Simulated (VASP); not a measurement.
All values below come from optB86b-vdW, VASP's PBE PAW potentials (set 64) (plane waves; VASP).

The input files of a VASP run:

### INCAR
```
# general
SYSTEM  =ZrB2
PREC    =Accurate
ENCUT   =520
LREAL   =F
LASPH   =T
ICHARG  =11

# electronic loop
EDIFF   =1E-7
NELM    =100
ALGO    =Normal
LMAXMIX =4

# smearing
ISMEAR  =0
SIGMA   =0.05

# functional
GGA     =MK
LUSE_VDW=T
AGGAC   =0.0
PARAM1  =0.1234
PARAM2  =1.0

# output
LWAVE   =F
LCHARG  =F
LORBIT  =11
```

POSCAR:
```
ZrB2
1.0
  1.5824357281  -2.7408595484   0.0000000000
  1.5824357281   2.7408595484   0.0000000000
  0.0000000000   0.0000000000   3.5410933421
Zr B
1 2
direct
  0.0000000000   0.0000000000   1.0000000000
  0.3333330000   0.6666670000   0.5000000000
  0.6666670000   0.3333330000   0.5000000000
```

### KPOINTS
```
k-points along high-symmetry lines
10
Line-mode
Reciprocal
  0.000000   0.000000   0.000000 ! GAMMA
 -0.000000   0.500000   0.000000 ! M

 -0.000000   0.500000   0.000000 ! M
 -0.333333   0.666667   0.000000 ! K

 -0.333333   0.666667   0.000000 ! K
  0.000000   0.000000   0.000000 ! GAMMA

  0.000000   0.000000   0.000000 ! GAMMA
  0.000000   0.000000   0.500000 ! A

  0.000000   0.000000   0.500000 ! A
 -0.000000   0.500000   0.500000 ! L

 -0.000000   0.500000   0.500000 ! L
 -0.333333   0.666667   0.500000 ! H

 -0.333333   0.666667   0.500000 ! H
  0.000000   0.000000   0.500000 ! A

 -0.000000   0.500000   0.500000 ! L
 -0.000000   0.500000   0.000000 ! M

 -0.333333   0.666667   0.500000 ! H
 -0.333333   0.666667   0.000000 ! K
```

POTCAR, in this order: Zr_sv B (PBE.64 set). Program: vasp_std. Read from the step before: CHGCAR.

Output of the run:

OUTCAR:
```
 ion  position               nearest neighbor table
   1  0.000  0.000  0.000-   2 2.54   3 2.54   2 2.54   3 2.54   3 2.54   3 2.54   2 2.54   2 2.54
                             3 2.54   3 2.54   2 2.54   2 2.54
   2  0.333  0.667  0.500-   3 1.83   3 1.83   3 1.83   1 2.54   1 2.54   1 2.54   1 2.54   1 2.54
                             1 2.54
   3  0.667  0.333  0.500-   2 1.83   2 1.83   2 1.83   1 2.54   1 2.54   1 2.54   1 2.54   1 2.54
                             1 2.54
  LATTYP: Found a hexagonal cell.
 ALAT       =     3.1648718612
 C/A-ratio  =     1.1188741590
 Subroutine PRICEL returns:
 Original cell was already a primitive cell.
 Subroutine GETGRP returns: Found 24 space group operations
The static configuration has the point symmetry D_6h.
The dynamic configuration has the point symmetry D_6h.
 Subroutine INISYM returns: Found 24 space group operations
   k-points           NKPTS =     90   k-points in BZ     NKDIM =     90   number of bands    NBANDS=     13
   number of dos      NEDOS =    301   number of ions     NIONS =      3
   total plane-waves  NPLWV =  16128
   dimension x,y,z NGX =    24 NGY =   24 NGZ =   28
   dimension x,y,z NGXF=    48 NGYF=   48 NGZF=   56
   ions per type =               1   2
   PREC   = accura    normal or accurate (medium, high low for compatibility)
   ISTART =      0    job   : 0-new  1-cont  2-samecut
   ICHARG =     11    charge: 1-file 2-atom 10-const
...
```

OSZICAR:
```
       N       E                     dE             d eps       ncg     rms          rms(c)
DAV:   1     0.116204004370E+03    0.11620E+03   -0.10078E+04  2348   0.138E+03
DAV:   2    -0.146304748431E+02   -0.13083E+03   -0.12650E+03  2750   0.338E+02
DAV:   3    -0.203403906027E+02   -0.57099E+01   -0.55344E+01  3914   0.576E+01
DAV:   4    -0.204382465139E+02   -0.97856E-01   -0.97729E-01  2798   0.723E+00
DAV:   5    -0.204410084750E+02   -0.27620E-02   -0.27618E-02  3588   0.870E-01
DAV:   6    -0.204410386675E+02   -0.30193E-04   -0.30192E-04  2844   0.951E-02
DAV:   7    -0.204410390866E+02   -0.41901E-06   -0.41948E-06  3530   0.900E-03
DAV:   8    -0.204410390899E+02   -0.33779E-08   -0.24429E-08  2126   0.919E-04
   1 F= -.20441039E+02 E0= -.20439912E+02  d E =-.225513E-02
```

### OUTCAR
```
 val. band max:       10.8098222643   @ k =   0.0000   0.0000   0.2778

 cond. band min:      10.8707749252   @ k =   0.0000   0.0000   0.5000



 k-point     1 :       0.0000    0.0000    0.0000
  band No.  band energies     occupation
      1     -38.1379      2.00000
      2     -16.3542      2.00000
      3     -15.7830      2.00000
      4     -15.7830      2.00000
      5      -2.2015      2.00000
      6       7.8856      2.00000
      7       7.8857      2.00000
      8       7.9060      2.00000
      9       8.1291      2.00000
     10      13.8829      0.00000
     11      13.8829      0.00000
     12      14.6092      0.00000
     13      14.6093      0.00000

 k-point     2 :       0.0000    0.0556    0.0000
  band No.  band energies     occupation
      1     -38.1343      2.00000
      2     -16.3490      2.00000
      3     -15.8137      2.00000
      4     -15.7896      2.00000
      5      -2.1394      2.00000
      6       7.6976      2.00000
      7       7.8878      2.00000
      8       7.9681      2.00000
      9       8.0585      2.00000
     10      13.8435      0.00000
     11      13.9873      0.00000
     12      14.1878      0.00000
     13      14.3322      0.00000

 k-point     3 :       0.0000    0.1111    0.0000
  band No.  band energies     occupation
      1     -38.1242      2.00000
      2     -16.3340      2.00000
      3     -15.9014      2.00000
      4     -15.8087      2.00000
      5      -1.9565      2.00000
      6       7.1993      2.00000
      7       7.8698      2.00000
      8       7.8868      2.00000
      9       8.1363      2.00000
     10      13.4963      0.00000
     11      13.7328      0.00000
     12      13.9779      0.00000
     13      14.2389      0.00000

 k-point     4 :       0.0000    0.1667    0.0000
  band No.  band energies     occupation
      1     -38.1086      2.00000
      2     -16.3109      2.00000
      3     -16.0332      2.00000
      4     -15.8378      2.00000
...
```

The density is held fixed in this step, so its total energy and stress have no physical meaning.

ZrB2 is a metal: the "val. band max" and "cond. band min" that the OUTCAR lists come from the few k-points along the lines and don't mark a real gap.

The compound is ZrB2 in the AlB2 type structure. It was relaxed first.
